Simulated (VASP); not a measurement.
# Be3AsP (Pm-3m) in VASP: notebook

One crystal, Be3AsP, is run at these levels: PBE; tasks: single point, relaxation of cell and atoms.

Everything below comes from runs of VASP 6.6.1. Logs are shortened: lines on timing, memory, paths and dates and some standing lists are left out, and cuts for length are marked.

### 1 The crystal as given

It takes space group Pm-3m (No. 221, cubic). Conventional cell: a = 4.133 Å, b = 4.133 Å, c = 4.133 Å, α = 90.00°, β = 90.00°, γ = 90.00°. As (site symmetry m-3m) has 12 Be at 2.92 Å as nearest neighbours. P (site symmetry m-3m) is surrounded by 6 Be at 2.07 Å. Around Be (site symmetry 4/mmm) lie 2 P at 2.07 Å.

The cell was built by a generator and needn't be a form met in nature.

### 2 Single point, PBE

INCAR

```
SYSTEM = Be3AsP
ALGO = Normal
EDIFF = 1E-6
ENCUT = 520
GGA = PE
ISIF = 2
ISMEAR = 0
LASPH = .TRUE.
LCHARG = .FALSE.
LREAL = .FALSE.
LWAVE = .FALSE.
NBANDS = 16
NELM = 60
PREC = Accurate
SIGMA = 0.1
```

KPOINTS

```
k-points
0
G
  10 10 10
  0 0 0
```

POSCAR

```
Be3AsP
1.0
    4.1325974216      0.0000000000      0.0000000000
    0.0000000000      4.1325974216      0.0000000000
    0.0000000000      0.0000000000      4.1325974216
As P Be
1 1 3
Direct
    0.0000000000      0.0000000000      0.0000000000
    0.5000000000      0.5000000000      0.5000000000
    0.5000000000      0.5000000000      0.0000000000
    0.5000000000      0.0000000000      0.5000000000
    0.0000000000      0.5000000000      0.5000000000
```

Potentials or basis: VASP PAW PBE potentials, release 64 (As, P, Be).

Run with:

```bash
> cat potpaw_PBE.64/As/POTCAR potpaw_PBE.64/P/POTCAR potpaw_PBE.64/Be/POTCAR > POTCAR
> mpirun -np 1 vasp_std > vasp.out
```

OUTCAR:

```text
SYSTEM = Be3AsP
   EDIFF = 1E-6
   ENCUT = 520
   GGA = PE
   ISIF = 2
   ISMEAR = 0
   LASPH = .TRUE.
   LREAL = .FALSE.
   NELM = 60
   PREC = Accurate

 ion  position               nearest neighbor table
   1  0.000  0.000  0.000-
   2  0.500  0.500  0.500-   3 2.07   4 2.07   5 2.07   3 2.07   4 2.07   5 2.07
   3  0.500  0.500  0.000-   2 2.07   2 2.07
   4  0.500  0.000  0.500-   2 2.07   2 2.07
   5  0.000  0.500  0.500-   2 2.07   2 2.07

  LATTYP: Found a simple cubic cell.
 ALAT       =     4.1325974216

  Lattice vectors:

 A1 = (   4.1325974216,   0.0000000000,   0.0000000000)
 A2 = (   0.0000000000,   4.1325974216,   0.0000000000)
 A3 = (   0.0000000000,   0.0000000000,   4.1325974216)

Analysis of symmetry for initial positions (statically):
=====================================================================
 Subroutine PRICEL returns:
 Original cell was already a primitive cell.

 Routine SETGRP: Setting up the symmetry group for a
 simple cubic supercell.

 Subroutine GETGRP returns: Found 48 space group operations
 (whereof 48 operations were pure point group operations)
 out of a pool of 48 trial point group operations.

The static configuration has the point symmetry O_h .

Analysis of symmetry for dynamics (positions and initial velocities):
=====================================================================
 Subroutine PRICEL returns:
 Original cell was already a primitive cell.

 Routine SETGRP: Setting up the symmetry group for a
 simple cubic supercell.

 Subroutine GETGRP returns: Found 48 space group operations
 (whereof 48 operations were pure point group operations)
 out of a pool of 48 trial point group operations.

The dynamic configuration has the point symmetry O_h .

 Subroutine INISYM returns: Found 48 space group operations
 (whereof 48 operations are pure point group operations),
 and found     1 'primitive' translations

----------------------------------------------------------------------------------------

                                     Primitive cell

  volume of cell :      70.5780

  direct lattice vectors                    reciprocal lattice vectors
     4.132597422  0.000000000  0.000000000     0.241978566  0.000000000  0.000000000
     0.000000000  4.132597422  0.000000000     0.000000000  0.241978566  0.000000000
     0.000000000  0.000000000  4.132597422     0.000000000  0.000000000  0.241978566

  length of vectors
     4.132597422  4.132597422  4.132597422     0.241978566  0.241978566  0.241978566

  position of ions in fractional coordinates (direct lattice)
     0.000000000  0.000000000  0.000000000
     0.500000000  0.500000000  0.500000000
     0.500000000  0.500000000  0.000000000
     0.500000000  0.000000000  0.500000000
     0.000000000  0.500000000  0.500000000

  ion indices of the primitive-cell ions
   primitive index   ion index
                 1           1
                 2           2
                 3           3
                 4           4
                 5           5

----------------------------------------------------------------------------------------

 KPOINTS: k-points

Automatic generation of k-mesh.
 Grid dimensions read from file:
 generate k-points for:   10   10   10

 Generating k-lattice:

  Cartesian coordinates                     Fractional coordinates (reciprocal lattice)
     0.024197857  0.000000000  0.000000000     0.100000000  0.000000000  0.000000000
     0.000000000  0.024197857  0.000000000     0.000000000  0.100000000  0.000000000
     0.000000000  0.000000000  0.024197857     0.000000000  0.000000000  0.100000000

  Length of vectors
     0.024197857  0.024197857  0.024197857

  Shift w.r.t. Gamma in fractional coordinates (k-lattice)
     0.000000000  0.000000000  0.000000000

 Subroutine IBZKPT returns following result:
 ===========================================

 Found     56 irreducible k-points:

 Following reciprocal coordinates:
            Coordinates               Weight
  0.000000  0.000000  0.000000      1.000000
  0.100000  0.000000  0.000000      6.000000
  0.200000  0.000000  0.000000      6.000000
  0.300000  0.000000  0.000000      6.000000
  0.400000  0.000000  0.000000      6.000000
  0.500000  0.000000  0.000000      3.000000
[... 16 lines left out ...]
  0.200000  0.100000  0.100000     24.000000
  0.300000  0.100000  0.100000     24.000000
 [... further k-points ...]
   k-points           NKPTS =     56   k-points in BZ     NKDIM =     56   number of bands    NBANDS=     16
   number of dos      NEDOS =    301   number of ions     NIONS =      5
   total plane-waves  NPLWV =  32768
   dimension x,y,z NGX =    32 NGY =   32 NGZ =   32
   dimension x,y,z NGXF=    64 NGYF=   64 NGZF=   64
   ions per type =               1   1   3
   NGX,Y,Z   is equivalent  to a cutoff of  12.87, 12.87, 12.87 a.u.
   NGXF,Y,Z  is equivalent  to a cutoff of  25.75, 25.75, 25.75 a.u.
 SYSTEM =  Be3AsP
   PREC   = accura    normal or accurate (medium, high low for compatibility)
   ISTART =      0    job   : 0-new  1-cont  2-samecut
   ICHARG =      2    charge: 1-file 2-atom 10-const
   ISPIN  =      1    spin polarized calculation?
   LNONCOLLINEAR =      F non collinear calculations
   LSORBIT =      F    spin-orbit coupling
   LASPH  =      T    aspherical Exc in radial PAW
   ENCUT  =  520.0 eV  38.22 Ry    6.18 a.u.   7.68  7.68  7.68*2*pi/ulx,y,z
   NELM   =     60;   NELMIN=  2; NELMDL= -5     # of ELM steps
   EDIFF  = 0.1E-05   stopping-criterion for ELM
   LREAL  =      F    real-space projection
   EDIFFG = 0.1E-04   stopping-criterion for IOM
   NSW    =      0    number of steps for IOM
   IBRION =     -1    ionic relax: 0-MD 1-quasi-New 2-CG
   NFREE  =      0    steps in history (QN), initial steepest desc. (CG)
   ISIF   =      2    stress and relaxation
   ISYM   =      2    0-nonsym 1-usesym 2-fastsym
   POTIM  = 0.5000    time-step for ionic-motion
   TEBEG  =    0.0;   TEEND  =   0.0 temperature during run
   PSTRESS=    0.0 pullay stress
   NELECT =      16.0000    total number of electrons
   NUPDOWN=      -1.0000    fix difference up-down
   EMIN   =  10.00;   EMAX   =-10.00  energy-range for DOS
   EFERMI =   0.00;   METHOD = LEGACY
   ISMEAR =     0;   SIGMA  =   0.10  broadening in eV -4-tet -1-fermi 0-gaus
   EFERMI_NEDOS =   21; number of points for ismear=-14 and -15
   IALGO  =     38    algorithm
   IMIX   =      4    mixing-type and parameters
     AMIX     =   0.40;   BMIX     =  1.00
     AMIX_MAG =   1.60;   BMIX_MAG =  1.00
  volume/ion in A,a.u.               =      14.12        95.26
  Fermi-wavevector in a.u.,A,eV,Ry     =   0.998217  1.886357 13.557357  0.996438
  Thomas-Fermi vector in A             =   2.130426
   LORBIT       =      0    0 simple, 1 ext, 2 COOP (PROOUT), +10 PAW based schemes
   GGA     = PE    functional components
   LHFCALC =     F    Hartree Fock is set to
   AEXX    =    0.0000 exact exchange contribution
   IVDW    =     0    specifies the selected vdW correction
   LEPSILON=     F    determine dielectric tensor
   LRPA    =     F    only Hartree local field effects (RPA)
 non-spin polarized calculation
 Gauss-broadening in eV      SIGMA  =   0.10
  energy-cutoff  :      520.00
  volume of cell :       70.58
 maximum number of plane-waves:      1935
 NGX is ok and might be reduce to    32
   NGX = 15   NGY = 15   NGZ = 15

 number of electron      16.0000000 magnetization

 Free energy of the ion-electron system (eV)
  ---------------------------------------------------
  ext. energy  EPLUGINS =         0.00000000
  ---------------------------------------------------
  free energy    TOTEN  =       -18.94427906 eV

  energy without entropy =      -18.94125987  energy(sigma->0) =      -18.94276946

 E-fermi :   5.6422     XC(G=0):  -9.9261

 val. band max:        5.6354537379   @ k =   0.1000   0.1000   0.0000
 cond. band min:       5.6537205353   @ k =   0.0000   0.0000   0.0000
 fundamental gap:      0.0182667974
 Fermi energy:         5.6422015364

 k-point     1 :       0.0000    0.0000    0.0000
  band No.  band energies     occupation
      1      -7.8114      2.00000
      2      -3.6082      2.00000
      3      -0.1061      2.00000
      4      -0.1061      2.00000
      5      -0.1061      2.00000
      6       5.2216      2.00000
[... 8 lines left out ...]
     15      11.8960      0.00000
     16      11.8960      0.00000

 k-point     2 :       0.1000    0.0000    0.0000
  band No.  band energies     occupation
      1      -7.7594      2.00000
      2      -3.7495      2.00000
      3      -0.0599      2.00000
      4      -0.0537      2.00000
      5      -0.0537      2.00000
      6       4.9016      2.00000
[... 8 lines left out ...]
     15      11.9618      0.00000
     16      12.6633      0.00000

 k-point     3 :       0.2000    0.0000    0.0000
  band No.  band energies     occupation
      1      -7.6093      2.00000
      2      -4.1196      2.00000
      3       0.0831      2.00000
      4       0.0942      2.00000
      5       0.0942      2.00000
      6       4.1858      2.00000
[... 8 lines left out ...]
     15      12.1519      0.00000
     16      12.5956      0.00000

 k-point     4 :       0.3000    0.0000    0.0000
  band No.  band energies     occupation
      1      -7.3840      2.00000
      2      -4.5932      2.00000
      3       0.3045      2.00000
      4       0.3045      2.00000
      5       0.3170      2.00000
      6       3.4258      2.00000
[... 8 lines left out ...]
     15      11.7234      0.00000
     16      11.7234      0.00000
[... 324 lines left out ...]
 k-point    22 :       0.1000    0.1000    0.1000
  band No.  band energies     occupation
      1      -7.6588      2.00000
      2      -3.9514      2.00000
      3      -0.2197      2.00000
      4      -0.2197      2.00000
      5       0.4589      2.00000
      6       4.6517      2.00000
[... 8 lines left out ...]
     15      12.2788      0.00000
     16      12.9118      0.00000

 k-point    23 :       0.2000    0.1000    0.1000
  band No.  band energies     occupation
      1      -7.5161      2.00000
      2      -4.2110      2.00000
      3      -0.3821      2.00000
      4      -0.0597      2.00000
      5       0.6975      2.00000
      6       4.0133      2.00000
[... 8 lines left out ...]
     15      11.6708      0.00000
     16      12.6425      0.00000

 k-point    24 :       0.3000    0.1000    0.1000
  band No.  band energies     occupation
      1      -7.3047      2.00000
      2      -4.5805      2.00000
      3      -0.3437      2.00000
      4       0.1729      2.00000
      5       0.7702      2.00000
      6       3.4850      2.00000
[... 8 lines left out ...]
     15      11.6810      0.00000
     16      11.8382      0.00000

 [... further k-points ...]

------------------------ aborting loop because EDIFF is reached ----------------------------------------

  FORCE on cell =-STRESS in cart. coord.  units (eV):
  Direction    XX          YY          ZZ          XY          YZ          ZX
  --------------------------------------------------------------------------------------
  -------------------------------------------------------------------------------------
  Total        0.0166173      0.0166173      0.0166173      0.0000000      0.0000000     -0.0000000
  in kB        0.3772270      0.3772270      0.3772270      0.0000000      0.0000000     -0.0000000
  external PRESSURE =       0.3772270 kB  Pullay stress =       0.0000000 kB

 VOLUME and BASIS-vectors are now :
 -----------------------------------------------------------------------------
  energy-cutoff  :      520.00
  volume of cell :       70.58
      direct lattice vectors                 reciprocal lattice vectors
     4.132597422  0.000000000  0.000000000     0.241978566  0.000000000  0.000000000
     0.000000000  4.132597422  0.000000000     0.000000000  0.241978566  0.000000000
     0.000000000  0.000000000  4.132597422     0.000000000  0.000000000  0.241978566

 POSITION                                       TOTAL-FORCE (eV/Angst)
 -----------------------------------------------------------------------------------
      0.00000      0.00000      0.00000         0.000000      0.000000      0.000000
      2.06630      2.06630      2.06630         0.000000      0.000000      0.000000
      2.06630      2.06630      0.00000         0.000000      0.000000      0.000000
      2.06630      0.00000      2.06630         0.000000      0.000000      0.000000
      0.00000      2.06630      2.06630         0.000000      0.000000      0.000000
 -----------------------------------------------------------------------------------
    total drift:                                0.000000     -0.000000     -0.000000

  FREE ENERGIE OF THE ION-ELECTRON SYSTEM (eV)
  ---------------------------------------------------
  free  energy   TOTEN  =       -18.9442790579 eV

  energy  without entropy=      -18.9412598691  energy(sigma->0) =      -18.94276946
```

Run time: 21 s. Hardware: 1 thread of Intel Xeon 6975P-C (Granite Rapids), shared host; peak memory 0.21 GiB.

What came out:

| Item | Value |
| --- | --- |
| Free energy | -18.9443 eV |
| Pressure | 0.0 GPa |
| Band gap on the k mesh | none (metal or under the smearing width) |

Levels at points of the mesh, in eV from the Fermi level:
```
           k point  band 4  band 5  band 6  band 7  band 8  band 9  band 10  band 11  band 12  band 13
(0.00, 0.00, 0.00)   -5.75   -5.75   -0.42   -0.42    0.01    0.01     0.01     3.07     4.49     4.49
(0.50, 0.00, 0.00)   -5.05   -4.91   -3.09   -1.56   -1.56    0.80     1.56     3.82     4.19     4.19
(0.50, 0.50, 0.00)   -7.10   -4.60   -0.33   -0.33   -0.07   -0.05     0.57     1.17     1.17     3.53
(0.50, 0.50, 0.50)   -5.79   -5.79   -4.43   -4.43   -4.43    3.67     3.67     5.88     5.88     5.88
```

### 3 Relaxation of cell and atoms, PBE

This run uses another cell than the first one, of 14.06 Å³/atom, 0.996 times its volume.

INCAR

```
PREC = Accurate
ENCUT = 600
EDIFF = 1E-6
ISMEAR = 0
SIGMA = 0.1
LREAL = F
LASPH = T
NELM = 60
ALGO = Normal
ISIF = 3
LWAVE = F
LCHARG = F
GGA = PE
IBRION = 2
NSW = 100
EDIFFG = -0.005
```

KPOINTS

```
Automatic mesh
0
Gamma
  10 10 10
```

Edit POSCAR of step 2 so:

```diff
@@ -2,5 +2,5 @@
 1.0
-    4.1325974216      0.0000000000      0.0000000000
-    0.0000000000      4.1325974216      0.0000000000
-    0.0000000000      0.0000000000      4.1325974216
+    4.1271585799      0.0000000000      0.0000000000
+    0.0000000000      4.1271585799      0.0000000000
+    0.0000000000      0.0000000000      4.1271585799
 As P Be
```

Potentials or basis: VASP PAW PBE potentials, release 64 (As, P, Be).

Run with:

```bash
> cat potpaw_PBE.64/As/POTCAR potpaw_PBE.64/P/POTCAR potpaw_PBE.64/Be/POTCAR > POTCAR
> mpirun -np 1 vasp_std > vasp.out
```

OUTCAR:

```text
PREC = Accurate
   ENCUT = 600
   EDIFF = 1E-6
   ISMEAR = 0
   LREAL = F
   LASPH = T
   NELM = 60
   ISIF = 3
   GGA = PE
   IBRION = 2
   NSW = 100
   EDIFFG = -0.005

 ion  position               nearest neighbor table
   1  0.000  0.000  0.000-
   2  0.500  0.500  0.500-   3 2.06   4 2.06   5 2.06   3 2.06   4 2.06   5 2.06
   3  0.500  0.500  0.000-   2 2.06   2 2.06
   4  0.500  0.000  0.500-   2 2.06   2 2.06
   5  0.000  0.500  0.500-   2 2.06   2 2.06

  LATTYP: Found a simple cubic cell.
 ALAT       =     4.1271585799

  Lattice vectors:

 A1 = (   4.1271585799,   0.0000000000,   0.0000000000)
 A2 = (   0.0000000000,   4.1271585799,   0.0000000000)
 A3 = (   0.0000000000,   0.0000000000,   4.1271585799)

Analysis of symmetry for initial positions (statically):
=====================================================================
 Subroutine PRICEL returns:
 Original cell was already a primitive cell.

 Routine SETGRP: Setting up the symmetry group for a
 simple cubic supercell.

 Subroutine GETGRP returns: Found 48 space group operations
 (whereof 48 operations were pure point group operations)
 out of a pool of 48 trial point group operations.

The static configuration has the point symmetry O_h .

Analysis of symmetry for dynamics (positions and initial velocities):
[... 248 lines left out ...]
 Free energy of the ion-electron system (eV)
  ---------------------------------------------------
  ext. energy  EPLUGINS =         0.00000000
  ---------------------------------------------------
  free energy    TOTEN  =       -18.94459693 eV

  energy without entropy =      -18.94157573  energy(sigma->0) =      -18.94308633

 E-fermi :   5.6387     XC(G=0):  -9.9246

 val. band max:        5.6317694405   @ k =   0.1000   0.1000   0.0000
 cond. band min:       5.6502098087   @ k =   0.0000   0.0000   0.0000
 fundamental gap:      0.0184403683
 Fermi energy:         5.6386969337

 k-point     1 :       0.0000    0.0000    0.0000
  band No.  band energies     occupation
      1      -7.8124      2.00000
      2      -3.6113      2.00000
      3      -0.1078      2.00000
      4      -0.1078      2.00000
      5      -0.1078      2.00000
      6       5.2181      2.00000
      7       5.2181      2.00000
      8       5.6502      0.87066
      9       5.6502      0.87064
     10       5.6502      0.87064
     11       8.7063      0.00000
     12      10.1294      0.00000
[... 331 lines left out ...]
 k-point    24 :       0.3000    0.1000    0.1000
  band No.  band energies     occupation
      1      -7.3060      2.00000
      2      -4.5826      2.00000
      3      -0.3457      2.00000
      4       0.1709      2.00000
      5       0.7674      2.00000
      6       3.4820      2.00000
      7       4.1908      2.00000
      8       5.0985      2.00000
      9       6.2634      0.00000
     10       7.7462      0.00000
     11       8.0810      0.00000
     12       8.4439      0.00000

 [... further k-points ...]

------------------------ aborting loop because EDIFF is reached ----------------------------------------

  FORCE on cell =-STRESS in cart. coord.  units (eV):
  Direction    XX          YY          ZZ          XY          YZ          ZX
  --------------------------------------------------------------------------------------
  -------------------------------------------------------------------------------------
  Total        0.0021892      0.0021892      0.0021892      0.0000000      0.0000000     -0.0000000
  in kB        0.0496766      0.0496766      0.0496766      0.0000000      0.0000000     -0.0000000
  external PRESSURE =       0.0496766 kB  Pullay stress =       0.0000000 kB
[... 20 lines left out ...]
  FREE ENERGIE OF THE ION-ELECTRON SYSTEM (eV)
  ---------------------------------------------------
  free  energy   TOTEN  =       -18.9445969336 eV

  energy  without entropy=      -18.9415757336  energy(sigma->0) =      -18.94308633

 reached required accuracy - stopping structural energy minimisation
```

Run time: 45 s. Hardware: 1 thread of Intel Xeon 6975P-C (Granite Rapids), shared host; peak memory 0.26 GiB.

What came out:

```yaml
Free_energy: -18.9446 eV
Relaxed_volume: 14.12 Å³/atom
Relaxed_cell: a = 4.133 Å, b = 4.133 Å, c = 4.133 Å, α = 90.00°, β = 90.00°, γ = 90.00°
Space_group_after_relaxing_to_0.05_Å: Pm-3m (No. 221)
Energy_gained_by_relaxing: 0.1 meV/atom
Ionic_steps: 3
Pressure_after_relaxing: 0.0 GPa
Band_gap_on_the_k_mesh: none (metal or under the smearing width)
```

Step by step:
```tsv
step	energy change (eV)	largest force (eV/Å)	pressure (GPa)	volume (Å³)
1	0.0000	0.0000	0.40	70.30
2	-0.0004	0.0000	-0.06	70.66
3	-0.0004	0.0000	0.00	70.60
```

Final structure:
```
CELL_PARAMETERS angstrom
4.13312 0.00000 0.00000
0.00000 4.13312 0.00000
0.00000 0.00000 4.13312
ATOMIC_POSITIONS crystal
As 0.00000 0.00000 0.00000
P 0.50000 0.50000 0.50000
Be 0.50000 0.50000 0.00000
Be 0.50000 0.00000 0.50000
Be 0.00000 0.50000 0.50000
```
